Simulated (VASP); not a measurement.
Level of theory: PW91 GGA, VASP's PBE PAW potentials (set 64) (plane waves; VASP).

VASP ran on this input.

### INCAR
```
SYSTEM=MnAs
PREC=Accurate; ENCUT=520; LREAL=.FALSE.
LASPH=.TRUE.
EDIFF=1E-7; NELM=100; ALGO=Normal
LMAXMIX=4
ISMEAR=1; SIGMA=0.1
GGA=91
MAGMOM=2*2.8 2*-0.1
ISPIN=2
IBRION=2; NSW=30; ISIF=4
EDIFFG=-0.01
LWAVE=.FALSE.; LCHARG=.FALSE.; LORBIT=10
```

File KPOINTS:
```
Automatic mesh
0
Gamma
10 10 6
0 0 0
```

### POSCAR
```
MnAs
1.0
  1.8412949168  -3.1892158708   0.0000000000
  1.8412949168   3.1892158708   0.0000000000
  0.0000000000   0.0000000000   5.5405993918
Mn As
2 2
Cartesian
  0.0000000000   0.0000000000   2.7702996959
  0.0000000000   0.0000000000   5.5405993918
  1.8412949168   1.0630740831   1.3851498479
  1.8412949168  -1.0630740831   4.1554495438
```

POTCAR, in this order: Mn_pv As (PBE.64 set). Program: vasp_std.

Q: What does the run give for the energy per atom (σ→0), cell moment, pressure, band gap (on the k-mesh)?

A: 
```json
{
 "energy per atom (σ→0)": "-7.006 eV/atom",
 "cell_moment": "5.57 μB",
 "band gap (on the k-mesh)": "none (metal, semimetal or under 0.01 eV)",
 "pressure": "-3.08 GPa"
}
```

File OSZICAR:
```
...
DAV:  12    -0.280253438549E+02   -0.94674E-04   -0.61253E-04  6923   0.208E-01    0.571E-02
DAV:  13    -0.280253377843E+02    0.60706E-05   -0.76383E-05  6170   0.609E-02    0.260E-02
DAV:  14    -0.280253376089E+02    0.17538E-06   -0.13359E-05  6147   0.310E-02    0.942E-03
DAV:  15    -0.280253365671E+02    0.10418E-05   -0.15463E-06  5929   0.965E-03    0.327E-03
DAV:  16    -0.280253357872E+02    0.77995E-06   -0.22785E-07  4425   0.318E-03    0.153E-03
DAV:  17    -0.280253355706E+02    0.21662E-06   -0.40088E-08  2861   0.139E-03    0.524E-04
DAV:  18    -0.280253356175E+02   -0.46902E-07   -0.10654E-08  2851   0.817E-04
   1 F= -.28025336E+02 E0= -.28025502E+02  d E =-.280253E+02  mag=     5.5661
```

The compound is MnAs in the NiAs type structure. This cell is one point of a volume scan, at 1.03 of the reference volume.
